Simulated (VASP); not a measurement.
Computed with PBEsol GGA, VASP's PBE PAW potentials (set 64) (plane waves; VASP).

A VASP calculation is set up with these files.

### KPOINTS
```
k-points along high-symmetry lines
15
Line-mode
Reciprocal
  0.000000   0.000000   0.000000 ! GAMMA
  0.500000   0.000000   0.500000 ! X

  0.500000   0.000000   0.500000 ! X
  0.625000   0.250000   0.625000 ! U

  0.375000   0.375000   0.750000 ! K
  0.000000   0.000000   0.000000 ! GAMMA

  0.000000   0.000000   0.000000 ! GAMMA
  0.500000   0.500000   0.500000 ! L

  0.500000   0.500000   0.500000 ! L
  0.500000   0.250000   0.750000 ! W

  0.500000   0.250000   0.750000 ! W
  0.500000   0.000000   0.500000 ! X
```

INCAR:
```
# general
SYSTEM   =  ScB
PREC     =  Accurate
ENCUT    =  520
LREAL    =  .False.
LASPH    =  .True.
ICHARG   =  11

# electronic loop
EDIFF    =  1E-7
NELM     =  100
ALGO     =  Normal
LMAXMIX  =  4

# smearing
ISMEAR   =  0
SIGMA    =  0.05

# functional
GGA      =  PS

# output
LWAVE    =  .False.
LCHARG   =  .False.
LORBIT   =  11
```

File POSCAR:
```
ScB
1
    0.0000000000     2.4453137883     2.4453137883
    2.4453137883     0.0000000000     2.4453137883
    2.4453137883     2.4453137883     0.0000000000
Sc B
1 1
Direct
  0.0000000000   0.0000000000   0.0000000000
  0.5000000000   0.5000000000   0.5000000000
```

POTCAR, in this order: Sc_sv B (PBE.64 set). Program: vasp_std. Read from the step before: CHGCAR.

Output of the run:

**OUTCAR**
```
 ion  position               nearest neighbor table
   1  0.000  0.000  0.000-   2 2.45   2 2.45   2 2.45   2 2.45   2 2.45   2 2.45
   2  0.500  0.500  0.500-   1 2.45   1 2.45   1 2.45   1 2.45   1 2.45   1 2.45
  LATTYP: Found a face centered cubic cell.
 ALAT       =     4.8906275766
 Subroutine PRICEL returns:
 Original cell was already a primitive cell.
 Subroutine GETGRP returns: Found 48 space group operations
The static configuration has the point symmetry O_h .
The dynamic configuration has the point symmetry O_h .
 Subroutine INISYM returns: Found 48 space group operations
   k-points           NKPTS =     90   k-points in BZ     NKDIM =     90   number of bands    NBANDS=     11
   number of dos      NEDOS =    301   number of ions     NIONS =      2
   total plane-waves  NPLWV =  21952
   dimension x,y,z NGX =    28 NGY =   28 NGZ =   28
   dimension x,y,z NGXF=    56 NGYF=   56 NGZF=   56
   ions per type =               1   1
   PREC   = accura    normal or accurate (medium, high low for compatibility)
   ISTART =      0    job   : 0-new  1-cont  2-samecut
   ICHARG =     11    charge: 1-file 2-atom 10-const
   ISPIN  =      1    spin polarized calculation?
   LNONCOLLINEAR =      F non collinear calculations
   LSORBIT =      F    spin-orbit coupling
   INIWAV =      1    electr: 0-lowe 1-rand  2-diag
   ENCUT  =  520.0 eV  38.22 Ry    6.18 a.u.   6.43  6.43  6.43*2*pi/ulx,y,z
   NELM   =    100;   NELMIN=  2; NELMDL= -5     # of ELM steps
   EDIFF  = 0.1E-06   stopping-criterion for ELM
   LREAL  =      F    real-space projection
   NLSPLINE    = F    spline interpolate recip. space projectors
   LMAXMIX     =    4 max onsite mixed and CHGCAR
   VOSKOWN=      0    Vosko Wilk Nusair interpolation
   EDIFFG = 0.1E-05   stopping-criterion for IOM
   NSW    =      0    number of steps for IOM
   NBLOCK =      1;   KBLOCK =      1    inner block; outer block
   IBRION =     -1    ionic relax: 0-MD 1-quasi-New 2-CG
   NFREE  =      0    steps in history (QN), initial steepest desc. (CG)
   ISIF   =      2    stress and relaxation
   ISYM   =      2    0-nonsym 1-usesym 2-fastsym
   TEIN   =    0.0    initial temperature
   TEBEG  =    0.0;   TEEND  =   0.0 temperature during run
...
```

OSZICAR:
```
       N       E                     dE             d eps       ncg     rms          rms(c)
DAV:   1     0.929310042284E+02    0.92931E+02   -0.67994E+03  1980   0.131E+03
DAV:   2    -0.893405608765E+01   -0.10187E+03   -0.99610E+02  1986   0.371E+02
DAV:   3    -0.126598009321E+02   -0.37257E+01   -0.34756E+01  3003   0.756E+01
DAV:   4    -0.127449943198E+02   -0.85193E-01   -0.84228E-01  3051   0.785E+00
DAV:   5    -0.127464993479E+02   -0.15050E-02   -0.15028E-02  2752   0.809E-01
DAV:   6    -0.127465253779E+02   -0.26030E-04   -0.26021E-04  3031   0.106E-01
DAV:   7    -0.127465259594E+02   -0.58148E-06   -0.58113E-06  2787   0.117E-02
DAV:   8    -0.127465259647E+02   -0.52901E-08   -0.54360E-08  2224   0.112E-03
   1 F= -.12746526E+02 E0= -.12745956E+02  d E =-.114073E-02
```

OUTCAR:
```
 val. band max:        4.2570712699   @ k =   0.3929   0.0000   0.3929

 cond. band min:       4.3189315044   @ k =   0.6161   0.2321   0.6161



 k-point     1 :       0.0000    0.0000    0.0000
  band No.  band energies     occupation
      1     -44.1263      2.00000
      2     -22.7582      2.00000
      3     -22.7582      2.00000
      4     -22.7582      2.00000
      5      -4.3989      2.00000
      6       6.1453      0.00000
      7       6.1453      0.00000
      8       6.1453      0.00000
      9       7.0619      0.00000
     10       7.0628      0.00000
     11       7.2499      0.00000

 k-point     2 :       0.0357    0.0000    0.0357
  band No.  band energies     occupation
      1     -44.1258      2.00000
      2     -22.7617      2.00000
      3     -22.7595      2.00000
      4     -22.7595      2.00000
      5      -4.3664      2.00000
      6       6.0645      0.00000
      7       6.0645      0.00000
      8       6.1103      0.00000
      9       6.4276      0.00000
     10       7.0714      0.00000
     11       7.3581      0.00000

 k-point     3 :       0.0714    0.0000    0.0714
  band No.  band energies     occupation
      1     -44.1241      2.00000
      2     -22.7717      2.00000
      3     -22.7632      2.00000
      4     -22.7632      2.00000
      5      -4.2699      2.00000
      6       5.7195      0.00000
      7       5.8875      0.00000
      8       5.8875      0.00000
      9       6.0093      0.00000
     10       7.1013      0.00000
     11       7.6142      0.00000

 k-point     4 :       0.1071    0.0000    0.1071
  band No.  band energies     occupation
      1     -44.1215      2.00000
      2     -22.7877      2.00000
      3     -22.7692      2.00000
      4     -22.7692      2.00000
      5      -4.1127      2.00000
      6       5.0369      0.00000
      7       5.6952      0.00000
      8       5.6952      0.00000
      9       5.8529      0.00000
     10       7.1498      0.00000
...
```

The density is held fixed in this step, so its total energy and stress have no physical meaning. ScB is a metal here: bands cross the Fermi level, so the printed "val. band max" and "cond. band min" are only the nearest filled and empty levels on the sampled k-points, not the edges of a gap.

The structure was generated: ScB was put into the rock salt type (Fm-3m), which need not be its known phase. It was relaxed first, which changed the volume by -29 %.
